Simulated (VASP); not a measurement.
Calculation: PBE GGA, VASP's PBE PAW potentials (set 64) (plane waves; VASP).

VASP input:

**POSCAR**
```
Sb
1
    4.0364890000    -2.1981000000     0.0000000000
    4.0364890000     2.1981000000     0.0000000000
    2.8394960000     0.0000000000     3.6141590000
Sb
2
Direct
  0.2335000000   0.2335000000   0.2335000000
  0.7665000000   0.7665000000   0.7665000000
```

### KPOINTS
```
Automatic mesh
0
Gamma
9 9 9
0 0 0
```

### INCAR
```
SYSTEM = Sb
PREC = Accurate
ENCUT = 400
EDIFF = 1E-6
NELM = 100
ALGO = Normal
LREAL = .FALSE.
LASPH = .TRUE.
ISMEAR = 1
SIGMA = 0.1
GGA = PE
LMAXMIX = 4
LWAVE = .FALSE.
LCHARG = .FALSE.
ISIF = 2
```

POTCAR, in this order: Sb (PBE.64 set). Program: vasp_std.

What VASP printed:

**OSZICAR**
```
       N       E                     dE             d eps       ncg     rms          rms(c)
DAV:   1     0.310262255723E+02    0.31026E+02   -0.31816E+03  1530   0.706E+02
DAV:   2    -0.701233768937E+01   -0.38039E+02   -0.37195E+02  2215   0.112E+02
DAV:   3    -0.826844676723E+01   -0.12561E+01   -0.12514E+01  1839   0.249E+01
DAV:   4    -0.827895998217E+01   -0.10513E-01   -0.10509E-01  1849   0.266E+00
DAV:   5    -0.827906203697E+01   -0.10205E-03   -0.10205E-03  1800   0.259E-01    0.275E+00
DAV:   6    -0.827964293362E+01   -0.58090E-03   -0.21970E-03  1675   0.420E-01    0.165E+00
DAV:   7    -0.827989544283E+01   -0.25251E-03   -0.56129E-03  1561   0.653E-01    0.901E-02
DAV:   8    -0.828001949697E+01   -0.12405E-03   -0.17083E-04  1781   0.101E-01    0.223E-02
DAV:   9    -0.828004933327E+01   -0.29836E-04   -0.43800E-05  1609   0.505E-02    0.477E-03
DAV:  10    -0.828004991566E+01   -0.58239E-06   -0.44873E-06  1804   0.138E-02
   1 F= -.82800499E+01 E0= -.82801548E+01  d E =0.314748E-03
```

OUTCAR:
```
------------------------ aborting loop because EDIFF is reached ----------------------------------------
  FORCE on cell =-STRESS in cart. coord.  units (eV):
  Direction    XX          YY          ZZ          XY          YZ          ZX
  --------------------------------------------------------------------------------------
  Total       -0.1839809     -0.2301675     -0.2251013      0.0000000     -0.0000000      0.0152968
  in kB       -4.5961579     -5.7499767     -5.6234155      0.0000000     -0.0000000      0.3821414
  external PRESSURE =      -5.3231834 kB  Pullay stress =       0.0000000 kB
  volume of cell :       64.13
      direct lattice vectors                 reciprocal lattice vectors
     4.036489000 -2.198100000  0.000000000     0.123870027 -0.227469178 -0.097319583
     4.036489000  2.198100000  0.000000000     0.123870027  0.227469178 -0.097319583
     2.839496000  0.000000000  3.614159000     0.000000000  0.000000000  0.276689542
 POSITION                                       TOTAL-FORCE (eV/Angst)
 -----------------------------------------------------------------------------------
      2.54806      0.00000      0.84391        -0.076710      0.000000     -0.025406
      8.36441      0.00000      2.77025         0.076710      0.000000      0.025406
 -----------------------------------------------------------------------------------
    total drift:                               -0.000000      0.000000     -0.000000
  FREE ENERGIE OF THE ION-ELECTRON SYSTEM (eV)
  ---------------------------------------------------
  free  energy   TOTEN  =        -8.2800499157 eV

  energy  without entropy=       -8.2803646640  energy(sigma->0) =       -8.28015483
```
(Selected blocks of OUTCAR.)

OUTCAR:
```
 val. band max:        6.3814280651   @ k =   0.3333   0.2222   0.2222

 cond. band min:       6.5674064414   @ k =   0.4444  -0.0000   0.0000


 Fermi energy:         6.4555600988

 k-point     1 :       0.0000    0.0000    0.0000
  band No.  band energies     occupation
      1      -5.7152      2.00000
      2       1.4533      2.00000
      3       4.6429      2.00000
      4       4.8621      2.00000
      5       4.8621      2.00000
      6       8.5783      0.00000
      7       9.1452      0.00000
      8       9.1452      0.00000
      9      11.6864      0.00000

 k-point     2 :       0.1111    0.0000    0.0000
  band No.  band energies     occupation
      1      -5.5874      2.00000
      2       0.9700      2.00000
      3       4.6776      2.00000
      4       4.8336      2.00000
      5       5.0204      2.00000
      6       8.4893      0.00000
      7       8.7974      0.00000
      8       8.8488      0.00000
      9      11.2434      0.00000

 k-point     3 :       0.2222   -0.0000    0.0000
  band No.  band energies     occupation
      1      -5.2075      2.00000
      2      -0.1154      2.00000
      3       4.6861      2.00000
      4       4.7777      2.00000
      5       5.3689      2.00000
      6       7.9338     -0.00000
      7       8.1025     -0.00000
      8       8.1796     -0.00000
      9      11.3495      0.00000

 k-point     4 :       0.3333    0.0000    0.0000
  band No.  band energies     occupation
      1      -4.5885      2.00000
      2      -1.3614      2.00000
      3       4.7429      2.00000
      4       4.7438      2.00000
      5       5.7027      2.00000
      6       7.2045     -0.00000
      7       7.3411     -0.00000
      8       7.5377     -0.00000
      9      12.2031      0.00000

 k-point     5 :       0.4444   -0.0000    0.0000
  band No.  band energies     occupation
      1      -3.7897      2.00000
      2      -2.5109      2.00000
      3       4.7389      2.00000
...
```

Unless said otherwise, spin-orbit coupling is left out, though it shifts the bands of the heavy elements here.

The compound is Sb in the a7 structure. The cell was not relaxed at this level. Antimony is a semimetal: the band edges printed above are only those on the 9 × 9 × 9 mesh, which misses the small electron and hole pockets (it doesn't contain the L point), so the gap between them is not real.
